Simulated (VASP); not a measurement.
Input:

```yaml
crystal:
  lattice:
    - [3.84551, 0.00000, 0.00000]
    - [-1.92276, 3.33031, 0.00000]
    - [0.00000, 0.00000, 6.42268]
  atoms:
    - { symbol: Mg, position: [0.00000, 0.00000, 0.00000] }
    - { symbol: Br, position: [0.33333, 0.66667, 0.23250] }
    - { symbol: Br, position: [0.66667, 0.33333, 0.76750] }
```

The numbers are results of r2SCAN meta-GGA, VASP's PBE PAW potentials (set 64) (plane waves; VASP 6.6.1), not measurements. Settings: 400 eV cut-off, 9×9×5 Γ-centred mesh, Gaussian smearing of 0.010 eV, potentials Mg Br.

What does the run give for the energy per atom (σ→0), band gap (on the k-mesh) with the smallest direct gap where there is one?

```
Quantity                                       Value
-----------------------------------  ---------------
band gap (on the k-mesh)                     5.22 eV
smallest direct gap (on the k-mesh)          5.22 eV
energy per atom (σ→0)                -11.939 eV/atom
```

Total energies compare only between runs with the same potentials, cut-off and functional.

The structure comes from a computed database's MgBr2 entry (P-3m1); how it stands against other phases isn't given here. It was relaxed first.
